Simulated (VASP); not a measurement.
Computed with PBEsol GGA, VASP's PBE PAW potentials (set 64) (plane waves; VASP 6.6.1).

VASP ran on this input.

INCAR:
```
NSW=40
IBRION=2   # conjugate gradients
SYSTEM=Au
LMAXMIX=6   # l cut-off of mixed one-centre charges
ISMEAR=1
LWAVE=.False.
GGA=PS
PREC=Accurate
ALGO=Normal   # blocked Davidson
SIGMA=0.1   # width (eV)
PSTRESS=300
EDIFFG=-0.01
LASPH=.True.   # aspherical one-centre terms
LCHARG=.False.
NELM=100
ENCUT=480   # plane-wave cut-off (eV)
LREAL=.False.   # projection in real space or not
EDIFF=1E-7
ISIF=3   # ions, shape and volume
```

File KPOINTS:
```
kpoints
0
gamma
14 14 14
0 0 0
```

File POSCAR:
```
Au
1.0
  0.0000000000   2.0404513352   2.0404513352
  2.0404513352   0.0000000000   2.0404513352
  2.0404513352   2.0404513352   0.0000000000
Au
1
Cartesian
  0.0000000000   0.0000000000   0.0000000000
```

POTCAR, in this order: Au (PBE.64 set). Program: vasp_std.

Energy and stress use the plane-wave basis of the starting cell. Unless said otherwise, spin-orbit coupling is left out, though it shifts the bands of the heavy elements here.

### Question
Estimate the energy per atom (σ→0), volume per atom, band gap (on the k-mesh).

### Answer

energy per atom (σ→0): -3764 meV/atom
band gap (on the k-mesh): none (metal, semimetal or under 0.01 eV)
volume per atom: 15.07 Å³/atom

OSZICAR:
```
...
DAV:   1    -0.377068539853E+01    0.14475E-01   -0.14758E-01  1897   0.442E+00    0.530E-01
DAV:   2    -0.376436401379E+01    0.63214E-02   -0.18713E-02  1882   0.138E+00    0.249E-01
DAV:   3    -0.376395306133E+01    0.41095E-03   -0.18587E-03  1912   0.414E-01    0.152E-01
DAV:   4    -0.376395722177E+01   -0.41604E-05   -0.58494E-05  1990   0.693E-02    0.600E-03
DAV:   5    -0.376395704788E+01    0.17390E-06   -0.85091E-07  1968   0.102E-02    0.957E-04
DAV:   6    -0.376395734835E+01   -0.30047E-06   -0.43628E-08  1561   0.185E-03    0.124E-04
DAV:   7    -0.376395735980E+01   -0.11451E-07   -0.14289E-09   936   0.344E-04
   5 F= -.94310482E+00 E0= -.94313024E+00  d E =-.202771E+00
```

The compound is Au in the fcc structure. This run relaxes it under an external pressure of 30 GPa. Symmetry was kept, so distortions that lower it aren't found.
